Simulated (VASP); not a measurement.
# BaCuSn2 (P-3m1) in VASP: further runs

Runs on BaCuSn2. Level: PBEsol. Tasks: relaxation of cell and atoms, single point.

Everything below comes from runs of VASP 6.6.1. Logs are shortened: lines on timing, memory, paths and dates and some standing lists are left out, and cuts for length are marked.

**1. The cell of the first run**

It takes space group P-3m1 (No. 164, trigonal). Conventional cell: a = 4.027 Å, b = 4.027 Å, c = 7.312 Å, α = 90.00°, β = 90.00°, γ = 120.00°. Within 4.1 Å of Ba (site symmetry -3m) lie 6 Sn at 3.03 Å and 2 Cu at 3.66 Å and 6 Ba at 4.03 Å. Cu (site symmetry -3m) has 6 Sn at 2.89 Å and 2 Ba at 3.66 Å within 3.8 Å. Sn (site symmetry 3m) has 3 Cu at 2.89 Å and 3 Ba at 3.03 Å within 3.8 Å.

**2. Relaxation of cell and atoms, PBEsol**

Input file INCAR:

```
SYSTEM = BaCuSn2
PREC     = Accurate       ! precision mode
ENCUT    = 600            ! plane-wave cutoff, eV
EDIFF    = 1E-6           ! SCF threshold, eV
ISMEAR   = 0              ! smearing method
SIGMA    = 0.1            ! smearing width, eV
LREAL    = .False.        ! projectors in reciprocal space
LASPH    = .True.         ! aspherical terms in the spheres
NELM     = 80             ! most SCF steps
ALGO     = Normal         ! electronic algorithm
ISIF     = 3              ! what is computed and relaxed
LWAVE    = .False.        ! write WAVECAR
LCHARG   = .False.        ! write CHGCAR
GGA      = PS             ! functional
IBRION   = 2              ! ionic algorithm
NSW      = 90             ! ionic steps
EDIFFG   = -0.04          ! ionic threshold
```

Input file KPOINTS:

```
Automatic mesh
0
Gamma
  6 6 4
  0 0 0
```

Input file POSCAR:

```
BaCuSn2
1.0
    4.0267423450      0.0000000000      0.0000000000
   -2.0133711726      3.4872611653      0.0000000000
    0.0000000000      0.0000000000      7.3119348833
Ba Cu Sn
1 1 2
Direct
    0.0000000000      0.0000000000      0.5000000000
    0.0000000000      0.0000000000      0.0000000000
    0.3333333333      0.6666666667      0.2350000000
    0.6666666667      0.3333333333      0.7650000000
```

Potentials or basis: VASP PAW PBE potentials, release 64 (Ba_sv, Cu, Sn_d).

Launch:

```sh
$ cat potpaw_PBE.64/Ba_sv/POTCAR potpaw_PBE.64/Cu/POTCAR potpaw_PBE.64/Sn_d/POTCAR > POTCAR
$ mpirun -np 1 vasp_std > vasp.out
```

OUTCAR:

```text
SYSTEM = BaCuSn2
   PREC = Accurate
   ENCUT = 600
   EDIFF = 1E-6
   ISMEAR = 0
   LREAL = .False.
   LASPH = .True.
   NELM = 80
   ISIF = 3
   GGA = PS
   IBRION = 2
   NSW = 90
   EDIFFG = -0.04

 ion  position               nearest neighbor table
   1  0.000  0.000  0.500-   3 3.03   4 3.03   4 3.03   3 3.03   4 3.03   3 3.03   2 3.66   2 3.66

   2  0.000  0.000  0.000-   3 2.89   4 2.89   4 2.89   3 2.89   4 2.89   3 2.89   1 3.66   1 3.66

   3  0.333  0.667  0.235-   2 2.89   2 2.89   2 2.89   1 3.03   1 3.03   1 3.03
   4  0.667  0.333  0.765-   2 2.89   2 2.89   2 2.89   1 3.03   1 3.03   1 3.03

  LATTYP: Found a hexagonal cell.
 ALAT       =     4.0267423450
 C/A-ratio  =     1.8158437409

  Lattice vectors:

 A1 = (   4.0267423450,   0.0000000000,   0.0000000000)
 A2 = (  -2.0133711726,   3.4872611653,   0.0000000000)
 A3 = (   0.0000000000,   0.0000000000,   7.3119348833)

Analysis of symmetry for initial positions (statically):
=====================================================================
 Subroutine PRICEL returns:
 Original cell was already a primitive cell.

 Routine SETGRP: Setting up the symmetry group for a
 hexagonal supercell.

 Subroutine GETGRP returns: Found 12 space group operations
 (whereof 12 operations were pure point group operations)
 out of a pool of 24 trial point group operations.

The static configuration has the point symmetry D_3d.

Analysis of symmetry for dynamics (positions and initial velocities):
=====================================================================
 Subroutine PRICEL returns:
 Original cell was already a primitive cell.

 Routine SETGRP: Setting up the symmetry group for a
 hexagonal supercell.

 Subroutine GETGRP returns: Found 12 space group operations
 (whereof 12 operations were pure point group operations)
 out of a pool of 24 trial point group operations.

The dynamic configuration has the point symmetry D_3d.

 Subroutine INISYM returns: Found 12 space group operations
 (whereof 12 operations are pure point group operations),
 and found     1 'primitive' translations

----------------------------------------------------------------------------------------

                                     Primitive cell

  volume of cell :     102.6764

  direct lattice vectors                    reciprocal lattice vectors
     4.026742345  0.000000000  0.000000000     0.248339703  0.143378995  0.000000000
    -2.013371173  3.487261165  0.000000000     0.000000000  0.286757989  0.000000000
     0.000000000  0.000000000  7.311934883     0.000000000  0.000000000  0.136762706

  length of vectors
     4.026742345  4.026742345  7.311934883     0.286757989  0.286757989  0.136762706

  position of ions in fractional coordinates (direct lattice)
     0.000000000  0.000000000  0.500000000
     0.000000000  0.000000000  0.000000000
     0.333333333  0.666666667  0.235000000
     0.666666667  0.333333333  0.765000000

  ion indices of the primitive-cell ions
   primitive index   ion index
                 1           1
                 2           2
                 3           3
                 4           4

----------------------------------------------------------------------------------------

 KPOINTS: Automatic mesh

Automatic generation of k-mesh.
 Grid dimensions read from file:
 generate k-points for:    6    6    4

 Generating k-lattice:

  Cartesian coordinates                     Fractional coordinates (reciprocal lattice)
     0.041389951  0.023896499  0.000000000     0.166666667  0.000000000  0.000000000
     0.000000000  0.047792998  0.000000000     0.000000000  0.166666667  0.000000000
     0.000000000  0.000000000  0.034190676     0.000000000  0.000000000  0.250000000

  Length of vectors
     0.047792998  0.047792998  0.034190676

  Shift w.r.t. Gamma in fractional coordinates (k-lattice)
     0.000000000  0.000000000  0.000000000

 Subroutine IBZKPT returns following result:
 ===========================================

 Found     24 irreducible k-points:

 Following reciprocal coordinates:
            Coordinates               Weight
  0.000000  0.000000  0.000000      1.000000
  0.166667 -0.000000  0.000000      6.000000
  0.333333 -0.000000  0.000000      6.000000
  0.500000 -0.000000  0.000000      3.000000
  0.166667  0.166667  0.000000      6.000000
  0.333333  0.166667  0.000000     12.000000
[... 16 lines left out ...]
  0.333333  0.166667  0.500000     12.000000
  0.333333  0.333333  0.500000      2.000000
   k-points           NKPTS =     24   k-points in BZ     NKDIM =     24   number of bands    NBANDS=     29
   number of dos      NEDOS =    301   number of ions     NIONS =      4
   total plane-waves  NPLWV =  61440
   dimension x,y,z NGX =    32 NGY =   32 NGZ =   60
   dimension x,y,z NGXF=    64 NGYF=   64 NGZF=  120
   ions per type =               1   1   2
   NGX,Y,Z   is equivalent  to a cutoff of  13.21, 13.21, 13.64 a.u.
   NGXF,Y,Z  is equivalent  to a cutoff of  26.42, 26.42, 27.28 a.u.
 SYSTEM =  BaCuSn2
   PREC   = accura    normal or accurate (medium, high low for compatibility)
   ISTART =      0    job   : 0-new  1-cont  2-samecut
   ICHARG =      2    charge: 1-file 2-atom 10-const
   ISPIN  =      1    spin polarized calculation?
   LNONCOLLINEAR =      F non collinear calculations
   LSORBIT =      F    spin-orbit coupling
   LASPH  =      T    aspherical Exc in radial PAW
   ENCUT  =  600.0 eV  44.10 Ry    6.64 a.u.   8.04  8.04 14.60*2*pi/ulx,y,z
   NELM   =     80;   NELMIN=  2; NELMDL= -5     # of ELM steps
   EDIFF  = 0.1E-05   stopping-criterion for ELM
   LREAL  =      F    real-space projection
   EDIFFG = -.4E-01   stopping-criterion for IOM
   NSW    =     90    number of steps for IOM
   IBRION =      2    ionic relax: 0-MD 1-quasi-New 2-CG
   NFREE  =      1    steps in history (QN), initial steepest desc. (CG)
   ISIF   =      3    stress and relaxation
   ISYM   =      2    0-nonsym 1-usesym 2-fastsym
   POTIM  = 0.5000    time-step for ionic-motion
   TEBEG  =    0.0;   TEEND  =   0.0 temperature during run
   PSTRESS=    0.0 pullay stress
   NELECT =      49.0000    total number of electrons
   NUPDOWN=      -1.0000    fix difference up-down
   EMIN   =  10.00;   EMAX   =-10.00  energy-range for DOS
   EFERMI =   0.00;   METHOD = LEGACY
   ISMEAR =     0;   SIGMA  =   0.10  broadening in eV -4-tet -1-fermi 0-gaus
   EFERMI_NEDOS =   21; number of points for ismear=-14 and -15
   IALGO  =     38    algorithm
   IMIX   =      4    mixing-type and parameters
     AMIX     =   0.40;   BMIX     =  1.00
     AMIX_MAG =   1.60;   BMIX_MAG =  1.00
  volume/ion in A,a.u.               =      25.67       173.22
  Fermi-wavevector in a.u.,A,eV,Ry     =   1.279332  2.417587 22.268530  1.636691
  Thomas-Fermi vector in A             =   2.411824
   LORBIT       =      0    0 simple, 1 ext, 2 COOP (PROOUT), +10 PAW based schemes
   GGA     = PS    functional components
   LHFCALC =     F    Hartree Fock is set to
   AEXX    =    0.0000 exact exchange contribution
   IVDW    =     0    specifies the selected vdW correction
   LEPSILON=     F    determine dielectric tensor
   LRPA    =     F    only Hartree local field effects (RPA)
 conjugate gradient relaxation of ions
 non-spin polarized calculation
 Gauss-broadening in eV      SIGMA  =   0.10
  energy-cutoff  :      600.00
  volume of cell :      102.68
 maximum number of plane-waves:      3458
   NGX = 17   NGY = 17   NGZ = 29

--------------------------------------- Ionic step        1  -------------------------------------------

 number of electron      49.0000015 magnetization

 Free energy of the ion-electron system (eV)
  ---------------------------------------------------
  ext. energy  EPLUGINS =         0.00000000
  ---------------------------------------------------
  free energy    TOTEN  =       -13.08794473 eV

  energy without entropy =      -13.07078587  energy(sigma->0) =      -13.07936530

------------------------ aborting loop because EDIFF is reached ----------------------------------------

  FORCE on cell =-STRESS in cart. coord.  units (eV):
  Direction    XX          YY          ZZ          XY          YZ          ZX
  --------------------------------------------------------------------------------------
  -------------------------------------------------------------------------------------
  Total        4.9049302      4.9049302      6.4656233     -0.0000000      0.0000000     -0.0000000
  in kB       76.5372381     76.5372381    100.8905170     -0.0000000      0.0000000     -0.0000000
  external PRESSURE =      84.6549977 kB  Pullay stress =       0.0000000 kB
[... 95 lines left out ...]
  FREE ENERGIE OF THE ION-ELECTRON SYSTEM (eV)
  ---------------------------------------------------
  free  energy   TOTEN  =       -14.4067857090 eV

  energy  without entropy=      -14.3876783482  energy(sigma->0) =      -14.39723203

 E-fermi :   5.9615     XC(G=0): -10.1402

 val. band max:        5.9575803909   @ k =   0.3333  -0.0000   0.0000
 cond. band min:       5.9814151992   @ k =   0.3333   0.1667   0.0000
 fundamental gap:      0.0238348083
 Fermi energy:         5.9615176045

 k-point     1 :       0.0000    0.0000    0.0000
  band No.  band energies     occupation
      1     -22.3064      2.00000
      2     -15.0773      2.00000
      3     -15.0773      2.00000
      4     -15.0566      2.00000
      5     -15.0566      2.00000
      6     -15.0450      2.00000
[... 757 lines left out ...]
     28       8.3855      0.00000
     29       8.3855      0.00000

[... ionic steps 4 to 20 ...]

--------------------------------------- Ionic step       21  -------------------------------------------

 number of electron      48.9999993 magnetization

------------------------ aborting loop because EDIFF is reached ----------------------------------------

  FORCE on cell =-STRESS in cart. coord.  units (eV):
  Direction    XX          YY          ZZ          XY          YZ          ZX
  --------------------------------------------------------------------------------------
  -------------------------------------------------------------------------------------
  Total       -0.2058882     -0.2058882      0.6151932      0.0000000     -0.0000000      0.0000000
  in kB       -2.8952084     -2.8952084      8.6508704      0.0000000     -0.0000000      0.0000000
  external PRESSURE =       0.9534845 kB  Pullay stress =       0.0000000 kB
[... 61 lines left out ...]
  energy  without entropy=      -15.9751780724  energy(sigma->0) =      -15.98260726

--------------------------------------- Ionic step       23  -------------------------------------------

 number of electron      49.0000011 magnetization

 Free energy of the ion-electron system (eV)
  ---------------------------------------------------
  ext. energy  EPLUGINS =         0.00000000
  ---------------------------------------------------
  free energy    TOTEN  =       -15.99210466 eV

  energy without entropy =      -15.97719385  energy(sigma->0) =      -15.98464926

 E-fermi :   5.7270     XC(G=0):  -9.7662

 val. band max:        5.6948265640   @ k =   0.3333   0.3333   0.0000
 cond. band min:       5.7663420775   @ k =   0.3333   0.1667   0.2500
 fundamental gap:      0.0715155134
 Fermi energy:         5.7269547406

 k-point     1 :       0.0000    0.0000    0.0000
  band No.  band energies     occupation
      1     -22.7795      2.00000
      2     -15.7779      2.00000
      3     -15.7779      2.00000
      4     -15.7189      2.00000
      5     -15.7150      2.00000
      6     -15.7150      2.00000
[... 788 lines left out ...]
  FREE ENERGIE OF THE ION-ELECTRON SYSTEM (eV)
  ---------------------------------------------------
  free  energy   TOTEN  =       -15.9921046574 eV

  energy  without entropy=      -15.9771938533  energy(sigma->0) =      -15.98464926

 reached required accuracy - stopping structural energy minimisation
```

Run time: 11 min. Hardware: 1 thread of Intel Xeon 6975P-C (Granite Rapids), shared host; peak memory 0.31 GiB.

Results:

```yaml
Free_energy: -15.9921 eV
Relaxed_volume: 28.66 Å³/atom
Relaxed_cell: a = 4.344 Å, b = 4.344 Å, c = 7.016 Å, α = 90.00°, β = 90.00°, γ = 120.00°
Space_group_after_relaxing_to_0.1_Å: P-3m1 (No. 164)
Energy_gained_by_relaxing: 726.0 meV/atom
Ionic_steps: 23
Pressure_after_relaxing: 0.0 GPa
Largest_force_after_relaxing: 0.004 eV/Å
Band_gap_on_the_k_mesh: zero (an odd number of electrons rules out a gap without spin polarisation)
```

Forces on the atoms (eV/Å):
```
Ba   0.000  0.000  0.000
Cu   0.000  0.000  0.000
Sn   0.000  0.000  0.004
Sn   0.000  0.000 -0.004
```

Step by step:
| step | energy change (eV) | largest force (eV/Å) | pressure (GPa) | volume (Å³) |
| --- | --- | --- | --- | --- |
| 1 | 0.0000 | 3.7773 | 8.47 | 102.68 |
| 2 | -1.2854 | 2.0461 | -3.20 | 124.17 |
| 3 | -1.3188 | 1.8757 | -4.13 | 128.00 |
| 4 | -2.0224 | 1.5685 | -2.99 | 119.69 |
| 5 | -2.5878 | 0.2729 | 3.81 | 105.36 |
| 6 | -2.5982 | 0.6040 | 1.94 | 107.64 |
| 7 | -2.6009 | 0.4942 | 2.59 | 106.84 |
| 8 | -2.7866 | 0.2377 | 1.30 | 111.73 |
| 9 | -2.7888 | 0.3482 | 1.23 | 112.23 |
| 10 | -2.8222 | 0.1072 | -1.18 | 116.77 |
| 11 | -2.8249 | 0.0115 | -0.69 | 115.74 |
| 12 | -2.8401 | 0.0722 | -0.08 | 114.06 |
| 13 | -2.8436 | 0.1575 | 0.28 | 113.12 |
| 14 | -2.8436 | 0.3289 | 1.01 | 111.22 |
| 15 | -2.8450 | 0.2422 | 0.63 | 112.21 |
| 16 | -2.8611 | 0.3686 | 0.41 | 112.68 |
| 17 | -2.8765 | 0.3288 | -0.11 | 113.85 |
| 18 | -2.8838 | 0.4100 | 0.10 | 113.36 |
| 19 | -2.8846 | 0.3868 | 0.01 | 113.49 |
| 20 | -2.8953 | 0.1504 | 0.10 | 113.87 |
| 21 | -2.8956 | 0.1063 | 0.10 | 113.94 |
| 22 | -2.9021 | 0.0481 | 0.04 | 114.31 |
| 23 | -2.9042 | 0.0042 | -0.02 | 114.65 |

Final structure:
```xyz
4
Lattice="4.3440 0.0000 0.0000 -2.1720 3.7620 0.0000 0.0000 0.0000 7.0156" Properties=species:S:1:pos:R:3 pbc="T T T"
Ba   -2.1720    3.7620    3.5078
Cu   -2.1720    3.7620    0.0000
Sn    0.0000    2.5080    0.9564
Sn    2.1720    1.2540    6.0592
```

Levels at points of the mesh, in eV from the Fermi level:
```csv
k point,band 22,band 23,band 24,band 25,band 26,band 27
"(0.00, 0.00, 0.00)",-2.56,0.58,0.58,1.11,1.11,1.53
"(0.50, 0.00, 0.00)",-2.85,-1.97,-1.92,-0.44,0.52,0.52
"(0.00, 0.00, 0.50)",-0.88,-0.62,0.43,0.43,1.28,1.28
"(0.50, 0.00, 0.50)",-3.05,-2.55,-2.16,-0.64,0.34,0.97
```

Caveat: the PAW data sets were made with another functional, which shifts forces and pressure a little; spin-orbit coupling is left out, which moves the levels of the heavy elements.

[end of part 1 of 2]

The gap in the log of VASP goes by the Fermi energy; the results here count the filled bands.